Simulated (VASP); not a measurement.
An input for the unnamed code (written as the equivalent of a VASP run, and not itself run):

Unnamed-code input:
```yaml
crystal:
  lattice:
    - [-0.0595595, 2.9779740, 2.9779740]
    - [2.9184145, 0.0000000, 2.9184145]
    - [2.9779740, 2.9779740, -0.0595595]
  atoms:
    - { symbol: In, position: [0.0000000, 0.0000000, 0.0000000] }
    - { symbol: P, position: [0.2500000, 0.2500000, 0.2500000] }
kpoints:
  mp_grid: { grid: [8, 8, 8] }
hamiltonian:
  xc: pbe
  pseudopotentials: { kind: paw }
scf:
  occupations: { method: gaussian, width: 0.05 }
  max_iter: 100
output: { forces: true, stress: true, eigenvalues: true }
```

Translate this input to VASP (INCAR, KPOINTS, POSCAR, choice of POTCAR).

One answer among several that fit: 
**POSCAR**
```
InP
5.9559480
 -0.0099999999   0.4999999978   0.4999999978
  0.4899999979   0.0000000000   0.4899999979
  0.4999999978   0.4999999978  -0.0099999999
In P
1 1
Cart
  0.0000000000   0.0000000000   0.0000000000
  0.2449999989   0.2499999989   0.2449999989
```

**INCAR**
```
SYSTEM = InP
PREC = Accurate; ENCUT = 480; LREAL = F
LASPH = T
EDIFF = 1E-7; NELM = 100; ALGO = Normal
LMAXMIX = 4
ISMEAR = 0; SIGMA = 0.05
GGA = PE
ISIF = 2
LWAVE = F; LCHARG = F
```

**KPOINTS**
```
Automatic
0
gamma
 8 8 8
0 0 0
```

POTCAR, in this order: In_d P (PBE.64 set). Program: vasp_std.

Limits of the translation: each code has its own PAW files, so the cut-off isn't converted (ENCUT is set for VASP's; basis.ecutwfc is left out, and the unnamed code then takes the one that its files recommend); the unnamed code stops its SCF on the density residual and VASP on the energy change (EDIFF).

The compound is InP in the zinc blende structure. This cell was strained or had an atom moved on purpose.
